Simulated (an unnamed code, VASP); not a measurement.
# TiTe2: VASP beside the unnamed code

Wanted: the spread between two codes on one cell, functional and k mesh. Of the first pair: The structure shown is the start of the unnamed-code relaxation below; VASP solves that cell, so the two are compared at the walk's first step.

Calculated with the unnamed code; plane waves, with VASP 6.6.1 beside it; PBE.

### 1. Starting point

The cell holds 3 atoms: 1 Ti and 2 Te. Cell: a = 3.730 Å, b = 3.730 Å, c = 30.424 Å, α = 90.0°, β = 90.0°, γ = 120.0°. Vacuum lies along c. The height across the vacuum is the one that the program set for its solve, not the one typed.

### 2. The unnamed code: relaxation, PBE

The unnamed code runs on its PAW soft_1 files.

The two programs are compared at the cell with which this relaxation starts, whose forces are those of its first step.

File input.yaml:

```yaml
crystal:
  lattice:
    - [3.73, 0.0, 0.0]
    - [-1.865, 3.23027, 0.0]
    - [0.0, 0.0, 20.0]
  atoms:
    - { symbol: Ti, position: [0.0, 0.0, 0.5] }
    - { symbol: Te, position: [0.333333, 0.666667, 0.5828] }
    - { symbol: Te, position: [0.666667, 0.333333, 0.4172] }
  periodic: [true, true, false]
kpoints:
  mp_grid: { grid: [6, 6, 1] }
hamiltonian:
  xc: pbe
  pseudopotentials: { kind: paw, paw: { folder: soft_1 } }
scf:
  occupations: { method: gaussian, width: 0.1 }
output:
  forces: true
  stress: true
  eigenvalues: true
relax:
  adjacent_minimum: "off"
  f_tol: 0.05
  max_steps: 80
  cell: { stress_2d_tol: 0.02 }
```

Command:

```
$ dft run input.yaml --threads 8 --pin off --max-ram 16384MiB --backend cpu --events-out ev --progress --plain --runs-dir out
```

Numbers of over 12 decimals in the logs are rounded to 6 here.

Output:

```text
Warning: crystal.periodic: the lattice vector that does not repeat stood 0.000° off the slab's normal, 20.000 Å along it as the deck builds it. The run solves the slab on a vector along the normal, 30.424 Å long, with every atom where it was (on the deck's vector they left 16.69 Å outside them, and the widest stretch free of ions among them is 1.66 Å). A fractional position that the run reports is one of the run's ce [...]
Warning: the atoms were moved onto the symmetric positions of the space group found under crystal.symmetry.tolerance 1.0e-5 (fractional; no operation is sought that the atoms, as they stand in a round, miss by more than twice it, and no atom is moved by as much as it), and the run uses the moved positions. Before a round's move an operation carried an atom to 3.73e-6 Å from where it should land, the largest such dist [...]
[...]
SCF iter   1: F=—  HF=-16461.835955 eV  |F-HF|=—  |Δ(HF+E_count)|=         —  Δρ=1.72e-4  dr2=2.16e-4  ethr=5.03e-7  ⟨swp⟩=4.1  Hψ=1273  notcnv=0
preconditioner: auto → LDOS  [insulator: Δε(μ)=0.119 eV  Ē_g=6.057 eV  σ=0.100 eV  W_gap=0.52  n_scr=18 (ndim 8)  ℏωp=7.7 eV  f_vac=0.751  D(μ)=1.97/eV (n_scr^D=8)  ε∞_Penn≈2.6  β→1.0]
SCF iter   2: F=—  HF=-16461.835949 eV  |F-HF|=—  |Δ(HF+E_count)|=   5.98e-6  Δρ=9.72e-5  dr2=1.49e-4  ethr=4.91e-7  ⟨swp⟩=2.7  Hψ=252  notcnv=0
SCF iter   3: F=—  HF=-16461.835941 eV  |F-HF|=—  |Δ(HF+E_count)|=   7.97e-6  Δρ=2.56e-5  dr2=8.86e-6  ethr=3.39e-7  ⟨swp⟩=2.7  Hψ=259  notcnv=0
SCF iter   4: F=—  HF=-16461.835994 eV  |F-HF|=—  |Δ(HF+E_count)|=   5.27e-5  Δρ=7.77e-6  dr2=3.42e-7  ethr=2.01e-8  ⟨swp⟩=3.0  Hψ=305  notcnv=0
SCF iter   5: F=—  HF=-16461.835994 eV  |F-HF|=—  |Δ(HF+E_count)|=   2.46e-8  Δρ=2.03e-6  dr2=1.31e-8  ethr=2.71e-11  ⟨swp⟩=7.9  Hψ=1278  notcnv=0
SCF iter   6: F=-16461.835994 eV  HF=-16461.835994 eV  |F-HF|=1.04e-8  |Δ(HF+E_count)|=   5.16e-8  Δρ=6.14e-7  dr2=1.62e-9  ethr=2.71e-11  ⟨swp⟩=5.4  Hψ=725  notcnv=0
SCF 5 converged in 6 iterations: F = -16461.835994 eV  dr2 = 1.62e-9
relax step   5: F+E_penalty+E_count = -16461.83599389 eV  Δ(F+E_penalty+E_count) = -2.074e-4 eV  max|allowed force component| = 7.143e-3 eV/Å  Δτ_max = 0.0072 Å  P = +0.023 N/m  Ω = 376.609 Å³  energy of the carried Pulay correction = -4.408e-4 eV  fix = [c, alpha, beta]  reactions: c +0.000 N/m  (6 SCF iters, dr2 threshold 1.19e-8 eV, accepted)
[...]
relax step   6: F+E_penalty+E_count = -16461.83599786 eV  Δ(F+E_penalty+E_count) = -3.973e-6 eV  max|allowed force component| = 7.789e-5 eV/Å  Δτ_max = 0.0007 Å  P = +0.002 N/m  Ω = 376.675 Å³  energy of the carried Pulay correction = -4.436e-4 eV  fix = [c, alpha, beta]  reactions: c +0.000 N/m  (6 SCF iters, dr2 threshold 7.15e-10 eV, accepted)
[...]
relax step   7: F+E_penalty+E_count = -16461.83639175 eV  Δ(F+E_penalty+E_count) = -3.939e-4 eV  max|allowed force component| = 1.837e-5 eV/Å  Δτ_max = 0.0000 Å  P = -0.003 N/m  Ω = 376.675 Å³  fix = [c, alpha, beta]  reactions: c -0.000 N/m  stress off target by 2.52e-3 N/m on what of the cell is left free  SCF on the basis re-selected at this cell (its energy is not comparable with the rows above)  (7 SCF iters)
basis re-selected at this cell: Δ(F+E_penalty+E_count) = -3.939e-4 eV, ΔP = -0.004 N/m vs the last step (what re-selecting the basis moved, of the pressure what is left beyond the Pulay correction that the steps carried, after the strain that the cell walked since its last selection, with what the two solves' SCF thresholds leave and, on support functions, any second-order correction that the steps lacked; it is no measure of the basis error at this ecutwfc). The dense FFT grid was sized anew with the basis: this SCF ran on 27×27×216 points, the steps before it on 25×25×216, so part of this shift can come from that change (see relax.cell in the input reference). [rest of the remark cut]
SCF converged after 7 iterations
Free energy (F): -16461.836392 eV
Harris-Foulkes:  -16461.836392 eV  (|F-HF|=1.68e-9)
Internal energy: -16461.826466 eV  (E = F + TS)
E sigma→0 (E₀):  -16461.831429 eV
Entropy (-TS):   -0.009926 eV (-3.309 meV/atom)
Fermi energy:    -4.963018 eV
--- Per-component energies (eV) ---
  E_band       = -1329.092484
  E_kinetic    = 623.038703
  E_local      = -86436.748036  (includes V_loc(G=0)·N_el)
  E_nonlocal   = 193.308681
  E_hartree    = 42803.514376
  E_xc         = -360.089255
  E_vxc        = -347.993807  (∫ρ·V_xc dr)
  E_paw        = -10385.827701  (= ΣΔE_a)
  E_vpaw       = -967.726798  (= ΣTr[D̂ρ^β])
  E_aug_tail   = 0.000105  (compensation charges beyond the density's cutoff)
  E_ewald      = 37100.976661
  E_smearing   = -0.009926  (= −TS)
  E_closure    = 0.000000  (closes the sum)
  Σ components = -16461.836392   (vs F -16461.836392, Δ=0.00e0)
--- Forces (eV/Å), atoms counted from 1 ---
  atom   1  Ti     0.00000000    -0.00000000     0.00000000
  atom   2  Te     0.00000000     0.00000000    -0.00001837
  atom   3  Te     0.00000000    -0.00000000     0.00001837
  max |Σ_I F_I| component: 6.78e-21 eV/Å
--- 2D stress c σ (N/m, compression-positive) ---
       -0.002517       0.000000       0.000000
        0.000000      -0.002517       0.000000
        0.000000       0.000000      -0.000000
  P = ½ c Tr σ = -0.0025 N/m
--- Band table (eV; the first three rows and the last of 7) ---
  k-point 0: bands = ["-62.4129", "-41.2231", "-41.2231", "-41.2187", "-41.2187", "-41.1787", "-41.1787", "-41.1777", "-41.1777", "-41.1599", "-41.1590", "-38.6474", "-38.6474", "-38.6447", "-16.8176", "-15.9732", "-9.0283", "-6.4066", "-6.4066", "-6.2007", "-4.4875", "-4.4875", "-4.3534", "-3.7979", "-3.7979", "-1.5428", "-1.5428"]
  k-point 1: bands = ["-62.4123", "-41.2219", "-41.2206", "-41.2199", "-41.2166", "-41.1805", "-41.1802", "-41.1779", "-41.1770", "-41.1588", "-41.1578", "-38.6590", "-38.6496", "-38.6399", "-16.5274", "-15.7906", "-8.6998", "-7.3289", "-6.3804", "-6.0693", "-5.7006", "-5.0873", "-4.5259", "-3.6608", "-3.4843", "-2.5796", "-1.8332"]
  k-point 2: bands = ["-62.4110", "-41.2224", "-41.2196", "-41.2156", "-41.2124", "-41.1831", "-41.1821", "-41.1789", "-41.1767", "-41.1564", "-41.1554", "-38.6819", "-38.6539", "-38.6304", "-15.8021", "-15.3772", "-8.6466", "-8.2543", "-7.6652", "-6.5012", "-6.1715", "-5.5169", "-4.8614", "-3.6168", "-3.4958", "-2.3360", "-1.9163"]
  k-point 6: bands = ["-62.4101", "-41.2201", "-41.2144", "-41.2144", "-41.2137", "-41.1825", "-41.1825", "-41.1810", "-41.1790", "-41.1543", "-41.1543", "-38.6779", "-38.6779", "-38.6237", "-15.0474", "-15.0474", "-8.6728", "-8.4442", "-8.4442", "-7.5081", "-6.7778", "-6.7778", "-3.8925", "-3.6837", "-3.6837", "-2.4801", "-2.4801"]
--- Relaxed structure (6 steps of the walk, 5 accepted, 1 SCFs on fresh bases) ---
  F+E_penalty+E_count = -16461.83639175 eV   max|allowed force component| = 1.837e-5 eV/Å   (the final SCF, on the basis selected at the relaxed cell)
  cell:  # Å, volume = 376.6749 Å³
    - [3.781028, 0, 0]
    - [-1.890514, 3.274466, 0]
    - [0, 0, 30.424]
  atoms:
    - { symbol: Ti, position: [0, 0, 0.328688] }
    - { symbol: Te, position: [0.333333, 0.666667, 0.385354] }
    - { symbol: Te, position: [0.666667, 0.333333, 0.272021] }
```

Elapsed: 3.7 s, on 8 threads of AMD EPYC 9B45 (Zen 5), shared host; peak memory 0.84 GiB.

Reading the cycles: dr2 is the Hartree energy of the density residual (eV), the measure of convergence; HF is the Harris–Foulkes estimate of the energy, which meets the free energy F at convergence.

### 3. VASP: single point, PBE, start cell, pair 1

The same cell, functional, mesh and smearing now go to VASP, with its own data sets.

Lines of VASP's logs that name or quote its potential files are left out.

File INCAR:

```
SYSTEM = TiTe2
PREC = Accurate
ENCUT = 400
EDIFF = 1E-06
NELM = 120
ISMEAR = 0
SIGMA = 0.1
LREAL = .FALSE.
ALGO = Normal
GGA = PE
NBANDS = 18
LASPH = .TRUE.
LORBIT = 11
LWAVE = .FALSE.
LCHARG = .FALSE.
ISIF = 2
LDIPOL = .TRUE.
IDIPOL = 3
DIPOL = 0.5 0.5 0.329
LVHAR = .TRUE.
GGA_COMPAT = .FALSE.
NELMDL = -8
KPAR = 2
```

File POSCAR:

```
TiTe2
1.0
    3.7299970000      0.0000000000      0.0000000000
   -1.8649990000      3.2302720000      0.0000000000
    0.0000000000      0.0000000000     30.4240000000
Ti Te
1 2
Direct
    0.0000000000      0.0000000000      0.3286878780
    0.3333334743      0.6666667699      0.3831185906
    0.6666667938      0.3333332301      0.2742571654
```

File KPOINTS:

```
Automatic mesh
0
Gamma
6 6 1
0 0 0
```

The projector-augmented-wave data sets are Ti_sv and Te (PBE family, release 64).

Command:

```
$ mpirun -np 2 vasp_std
```

Output:

```text
[banner, memory and clock lines left out]
running    2 mpi-ranks, on    1 nodes
 distrk:  each k-point on    1 cores,    2 groups
 distr:  one band on    1 cores,    1 groups

 POSCAR found type information on POSCAR TiTe
 POSCAR found :  2 types and       3 ions
 LDA part: xc-table for (Slater+PW92), standard interpolation
 POSCAR, INCAR and KPOINTS ok, starting setup
 FFT: planning ... GRIDC
 FFT: planning ... GRID_SOFT
 FFT: planning ... GRID
 WAVECAR not read
 entering main loop
       N       E                     dE             d eps       ncg     rms          rms(c)
DAV:   1     0.140653604504E+03    0.14065E+03   -0.90923E+03   308   0.798E+02
DAV:   2     0.133295097315E+00   -0.14052E+03   -0.13786E+03   332   0.213E+02
DAV:   3    -0.172744258027E+02   -0.17408E+02   -0.17353E+02   470   0.676E+01
DAV:   4    -0.181303134775E+02   -0.85589E+00   -0.85168E+00   342   0.151E+01
DAV:   5    -0.181964446633E+02   -0.66131E-01   -0.66112E-01   390   0.339E+00
DAV:   6    -0.181968740824E+02   -0.42942E-03   -0.42934E-03   336   0.378E-01
DAV:   7    -0.181968874830E+02   -0.13401E-04   -0.13399E-04   414   0.550E-02
DAV:   8    -0.181968875876E+02   -0.10457E-06   -0.10448E-06   320   0.564E-03    0.123E+01
DAV:   9    -0.179099822125E+02    0.28691E+00   -0.31323E+01   326   0.385E+01    0.141E+01
DAV:  10    -0.165533930094E+02    0.13566E+01   -0.31817E+01   324   0.348E+01    0.619E+00
DAV:  11    -0.161503637296E+02    0.40303E+00   -0.13003E+00   286   0.876E+00    0.233E+00
DAV:  12    -0.160960965537E+02    0.54267E-01   -0.68022E-01   358   0.552E+00    0.127E+00
DAV:  13    -0.160882977329E+02    0.77988E-02   -0.11204E-01   306   0.284E+00    0.550E-01
DAV:  14    -0.160868236371E+02    0.14741E-02   -0.18627E-02   284   0.113E+00    0.193E-01
[...]
DAV:  21    -0.160865981588E+02   -0.89222E-04   -0.78579E-06   254   0.149E-02    0.352E-03
DAV:  22    -0.160866227480E+02   -0.24589E-04   -0.99107E-07   256   0.548E-03    0.245E-03
DAV:  23    -0.160866496397E+02   -0.26892E-04   -0.11947E-06   250   0.451E-03    0.312E-03
DAV:  24    -0.160866575252E+02   -0.78855E-05   -0.22524E-07   226   0.204E-03    0.148E-03
DAV:  25    -0.160866631675E+02   -0.56424E-05   -0.13979E-07   200   0.145E-03    0.618E-04
DAV:  26    -0.160866654140E+02   -0.22464E-05   -0.11226E-07   208   0.178E-03    0.776E-04
DAV:  27    -0.160866670880E+02   -0.16740E-05   -0.29793E-08   180   0.694E-04    0.415E-04
DAV:  28    -0.160866676338E+02   -0.54576E-06   -0.91522E-09   156   0.357E-04
   1 F= -.16086668E+02 E0= -.16082574E+02  d E =-.818670E-02
```

Hardware: 2 MPI ranks of Intel Xeon Platinum 8259CL at 2.50GHz (Skylake/Cascade Lake), shared host.

Parts of OUTCAR (step 3):

```text
ion  position               nearest neighbor table
   1  0.000  0.000  0.329-   3 2.72   2 2.72   2 2.72   3 2.72   2 2.72   3 2.72
   2  0.333  0.667  0.383-   1 2.72   1 2.72   1 2.72
   3  0.667  0.333  0.274-   1 2.72   1 2.72   1 2.72

  LATTYP: Found a hexagonal cell.
 ALAT       =     3.7299970000
 C/A-ratio  =     8.1565749249

 Subroutine GETGRP returns: Found 12 space group operations
 (whereof  6 operations were pure point group operations)

The static configuration has the point symmetry C_3v.
 The point group associated with its full space group is D_3d.

 Found      7 irreducible k-points:

   k-points           NKPTS =      7   k-points in BZ     NKDIM =      7   number of bands    NBANDS=     18

   dimension x,y,z NGX =    24 NGY =   24 NGZ =  200
   dimension x,y,z NGXF=    48 NGYF=   48 NGZF=  400

   ENCUT  =  400.0 eV  29.40 Ry    5.42 a.u.   6.08  6.08 49.61*2*pi/ulx,y,z

   NELECT =      24.0000    total number of electrons

 k-points in reciprocal lattice and weights: Automatic mesh
   0.00000000  0.00000000  0.00000000       0.028
   0.16666667  0.00000000  0.00000000       0.167
   0.33333333  0.00000000  0.00000000       0.167
   0.50000000  0.00000000  0.00000000       0.083
   0.16666667  0.16666667  0.00000000       0.167
   0.33333333  0.16666667  0.00000000       0.333
   0.33333333  0.33333333  0.00000000       0.056

 dipolmoment           0.000000      0.000000      0.000003 electrons x Angstroem

 average (electrostatic) potential at core
       1 -83.8165       2 -96.3351       3 -96.3351

 E-fermi :  -2.4097

 k-point     1 :       0.0000    0.0000    0.0000
  band No.  band energies     occupation
    ...
      6     -13.5270      2.00000
      7      -6.6460      2.00000
      8      -4.0564      2.00000
      9      -4.0564      2.00000
     10      -3.5929      2.00000
     11      -1.9578      0.00000
     12      -1.9578      0.00000
     13      -1.7210      0.00000
     14      -1.1513      0.00000
     15      -1.1513      0.00000
    ...

 k-point     2 :       0.1667    0.0000    0.0000
  band No.  band energies     occupation
    ...
      8      -4.9956      2.00000
      9      -4.0117      2.00000
     10      -3.5693      2.00000
     11      -3.0680      2.00000
     12      -2.5955      1.99139
     13      -1.9473      0.00000
     14      -0.9944      0.00000
     15      -0.8138      0.00000
     16       0.1999      0.00000
     17       1.0133      0.00000
    ...

 k-point     3 :       0.3333    0.0000    0.0000
  band No.  band energies     occupation
    ...
      8      -5.8516      2.00000
      9      -5.2585      2.00000
     10      -4.1013      2.00000
     11      -3.5580      2.00000
     12      -3.0529      2.00000
     13      -2.3059      0.14221
     14      -0.9799      0.00000
     15      -0.8396      0.00000
     16       0.4429      0.00000
     17       0.9300      0.00000
    ...

  Total        1.9982922      1.9982920      2.6836178     -0.0000003     -0.0000000     -0.0000000
  in kB        8.7338493      8.7338484     11.7291722     -0.0000014     -0.0000000     -0.0000000
  external PRESSURE =       9.7322900 kB  Pullay stress =       0.0000000 kB

  energy-cutoff  :      400.00
  volume of cell :      366.58
      direct lattice vectors                 reciprocal lattice vectors
     3.729997000  0.000000000  0.000000000     0.268096730  0.154785769  0.000000000
    -1.864999000  3.230272000  0.000000000     0.000000000  0.309571454  0.000000000
     0.000000000  0.000000000 30.424000000     0.000000000  0.000000000  0.032868788

 POSITION                                       TOTAL-FORCE (eV/Angst)
 -----------------------------------------------------------------------------------
      0.00000      0.00000     10.00000        -0.000000      0.000000      0.000000
     -0.00000      2.15352     11.65600         0.000000      0.000000      0.834758
      1.86500      1.07676      8.34400         0.000000      0.000000     -0.834758
 -----------------------------------------------------------------------------------
    total drift:                               -0.000264     -0.000000      0.000026

  FREE ENERGIE OF THE ION-ELECTRON SYSTEM (eV)
  ---------------------------------------------------
  free  energy   TOTEN  =       -16.0866676338 eV

  energy  without entropy=      -16.0784809314  energy(sigma->0) =      -16.08257428

 vacuum level on the upper side and lower side of the slab         2.540         2.540

 total charge
# of ion       s       p       d       tot
------------------------------------------
    1        2.175   6.146   1.895  10.216
    2        1.381   2.039   0.037   3.457
    3        1.381   2.039   0.037   3.457
--------------------------------------------------
tot          4.937  10.224   1.969  17.130

[... 3 further parts left out ...]
```

This run has no spin polarisation, so a moment on Ti, if there is one, isn't seen.

### 4. Comparison

Known differences besides the potentials themselves: the unnamed code cuts the interaction across the vacuum, VASP repeats the sheet with a dipole correction (LDIPOL); the data sets hold 44 valence electrons in the unnamed code (on its PAW soft_1 files) and 24 in VASP; the unnamed code takes its cutoff from its data sets, VASP runs at 400 eV. Total energies have different zeros and are not compared.

Forces (eV/Å; atoms numbered as in POSCAR):

```tsv
atom	unnamed code x, y, z	VASP x, y, z
Ti1	0.000, 0.000, 0.000	0.000, 0.000, 0.000
Te2	0.000, 0.000, 0.824	0.000, 0.000, 0.835
Te3	0.000, 0.000, -0.824	0.000, 0.000, -0.835
```

The forces differ by 5.3 meV/Å r.m.s., which is 1.3 % of the r.m.s. force of 0.394 eV/Å (both taken over all components). Where the cell holds vacuum, a pressure given here is an average over it and none of the material.

### 5. The unnamed code: relaxation, PBE

This run makes the geometry at which the two programs are then compared.

The structure compared here is the end of the unnamed-code relaxation.

This is the run of step 2 again, met here at its other cell.

### 6. VASP: single point, PBE, relaxed cell, pair 2

The same cell, functional, mesh and smearing now go to VASP, with its own data sets.

INCAR is that of step 3.

File POSCAR:

```
TiTe2
1.0
    3.7810276720      0.0000000000      0.0000000000
   -1.8905138360      3.2744660164      0.0000000000
    0.0000000000      0.0000000000     30.4240000000
Ti Te
1 2
Direct
    0.0000000000      0.0000000000      0.3286878780
    0.3333333333      0.6666666667      0.3853542884
    0.6666666667      0.3333333333      0.2720214676
```

KPOINTS is that of step 3.

Command:

```
$ mpirun -np 2 vasp_std
```

Output:

```text
[... set-up lines as in an earlier step ...]
 entering main loop
       N       E                     dE             d eps       ncg     rms          rms(c)
DAV:   1     0.138702426171E+03    0.13870E+03   -0.90820E+03   308   0.798E+02
DAV:   2     0.290044358071E+00   -0.13841E+03   -0.13726E+03   326   0.213E+02
DAV:   3    -0.176200193754E+02   -0.17910E+02   -0.17830E+02   456   0.686E+01
DAV:   4    -0.185111754685E+02   -0.89116E+00   -0.88822E+00   352   0.149E+01
[...]
DAV:  26    -0.161696033158E+02   -0.25906E-05   -0.10061E-07   204   0.141E-03    0.125E-03
DAV:  27    -0.161696048522E+02   -0.15364E-05   -0.30491E-08   170   0.839E-04    0.766E-04
DAV:  28    -0.161696057365E+02   -0.88429E-06   -0.11347E-08   158   0.468E-04
   1 F= -.16169606E+02 E0= -.16164665E+02  d E =-.988058E-02
```

Parts of OUTCAR (step 6):

```text
  Total       -0.0640129     -0.0640129     -0.0407161      0.0000000      0.0000000      0.0000000
  in kB       -0.2722772     -0.2722772     -0.1731848      0.0000000      0.0000000      0.0000000
  external PRESSURE =      -0.2392464 kB  Pullay stress =       0.0000000 kB

 POSITION                                       TOTAL-FORCE (eV/Angst)
 -----------------------------------------------------------------------------------
      0.00000      0.00000     10.00000         0.000000      0.000000     -0.000000
     -0.00000      2.18298     11.72402        -0.000000      0.000000      0.010949
      1.89051      1.09149      8.27598         0.000000      0.000000     -0.010949
 -----------------------------------------------------------------------------------
    total drift:                                0.000000      0.000000      0.000026

  FREE ENERGIE OF THE ION-ELECTRON SYSTEM (eV)
  ---------------------------------------------------
  free  energy   TOTEN  =       -16.1696057365 eV

  energy  without entropy=      -16.1597251578  energy(sigma->0) =      -16.16466545

[... 1 part as in an earlier step ...]

[... 2 further parts left out ...]
[key lines of the parts left out:]
E-fermi :  -2.4906
```

The run ends at a pressure of -0.02 GPa, with forces up to 0.011 eV/Å.

[end of part 1 of 2]

[Lines on the potential files, build, host, timing and source positions are cut from VASP's logs without a mark.]

[Logs are printed without paths, hosts, clocks, repeated set-up lines and the standing remarks that a program may print on its own settings, such as how far it seeks lower states.]

[Hosts, paths, dates, database ids (printed as entryN), source tags and the programs' standing remarks are cut or masked in the printed files.]

[VASP runs that did not converge can be left out without a line of their own.]
